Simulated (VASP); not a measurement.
CaF₂ (fluorite) is relaxed at rising pressure, each step from the one before. Symmetry mostly holds the structure type, and other phases were not tried. The mesh follows the cell, and a change of mesh leaves a small step in the series.

Data:

```xyz
3
Lattice="0.0000 2.7581 2.7581 2.7581 0.0000 2.7581 2.7581 2.7581 0.0000" Properties=species:S:1:pos:R:3 pbc="T T T"
Ca     0.0000     0.0000     0.0000
F      1.3790     1.3790     1.3790
F      4.1371     4.1371     4.1371
```

Method: PBE GGA, VASP's PBE PAW potentials (set 64) (plane waves; VASP 6.6.1). Run with 620 eV cut-off, 7×7×7 Γ-centred mesh, Gaussian smearing of 0.050 eV, potentials Ca_sv F.

| P (GPa) | V (Å³/atom) | H − H(0) (eV/atom) | space group | k-mesh |
|---|---|---|---|---|
| 0 | 13.99 | 0.000 | Fm-3m | 7×7×7 |
| 5 | 13.19 | 0.426 | Fm-3m | 7×7×7 |
| 10 | ___ | ___ | Fm-3m | 7×7×7 |
| 20 | ___ | ___ | Fm-3m | 7×7×7 |
| 30 | 11.12 | 2.307 | Fm-3m | 8×8×8 |
| 45 | 10.40 | 3.316 | Fm-3m | 8×8×8 |

Question: Complete the blanks.

Answer: 
- 10, V (Å³/atom): 12.61
- 10, H − H(0) (eV/atom): 0.830
- 20, V (Å³/atom): 11.75
- 20, H − H(0) (eV/atom): 1.592

Pressures at which the relaxation failed are left out.

The compound is CaF2 in the fluorite structure.
